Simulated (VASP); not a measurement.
Ru (relaxed from the fcc structure, space group Fm-3m): computed properties

Level of theory: r2SCAN meta-GGA, VASP's PBE PAW potentials (set 64) (plane waves; VASP 6.6.1).

```
Property                                                                                                Value
----------------------------------  -------------------------------------------------------------------------
space group                                                                                       Fm-3m (225)
cell                                a = 3.787 Å, b = 3.787 Å, c = 3.787 Å, α = 90.00°, β = 90.00°, γ = 90.00°
volume per atom                                                                                13.58 Å^3/atom
band gap (over mesh and band path)                                   none (metal, semimetal or under 0.01 eV)
density                                                                                           12.36 g/cm³
```

Ru has the cubic space group Fm-3m (No. 225), the fcc (Cu type) structure, Pearson symbol cF4. Cell: a = 3.7870 Å, b = 3.7870 Å, c = 3.7870 Å, α = 90.00°, β = 90.00°, γ = 90.00°. Ru on 4a is coordinated by 12 Ru at 2.678 Å (cuboctahedral). (Neighbours: up to the widest gap in distance over summed covalent radii, below 1.35, at either atom.)
(The calculation used a cell of 1 atom; values per cell refer to that cell.)

The structure was generated: Ru was put into the fcc type (Fm-3m), which need not be its known phase. It was relaxed first. Symmetry was kept, so distortions that lower it aren't found.
